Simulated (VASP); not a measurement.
Input:

```
CELL_PARAMETERS angstrom
      3.86779     0.00000     0.00000
      0.00000     3.80977     0.00000
      0.00000     0.00000     4.97685
ATOMIC_POSITIONS crystal
  Sn 0.50000 0.00000 0.76982
  Sn 0.00000 0.50000 0.23018
  O  0.50000 0.50000 0.00000
  O  0.00000 0.00000 0.00000
```

These are PBE GGA, VASP's PBE PAW potentials (set 64) (plane waves; VASP) values and carry that method's errors. Numerical set-up: 600 eV cut-off, 6×6×4 Γ-centred mesh, Gaussian smearing of 0.050 eV, potentials Sn_d O.

Without a dispersion term in the relaxation, distances and binding between the weakly bound layers, chains or molecules are unreliable, and so is what depends on them.

Task: The ions are relaxed. What does this cell relax into?

Result: 
```
CELL_PARAMETERS angstrom
      3.86779     0.00000     0.00000
      0.00000     3.80977     0.00000
      0.00000     0.00000     4.97685
ATOMIC_POSITIONS crystal
  Sn 0.50000 0.00000 0.76503
  Sn 0.00000 0.50000 0.23497
  O  0.50000 0.50000 0.00280
  O  0.00000 0.00000 0.99720
```
Space group Pmmn (59), at a tolerance of 0.03 Å.

Task: How much energy does the relaxation gain?

Result: The energy (σ→0) changes by -3.1 meV/atom, in 5 ionic steps.

The compound is SnO in the litharge structure. This cell was strained or had an atom moved on purpose. Symmetry was kept, so distortions that lower it aren't found.
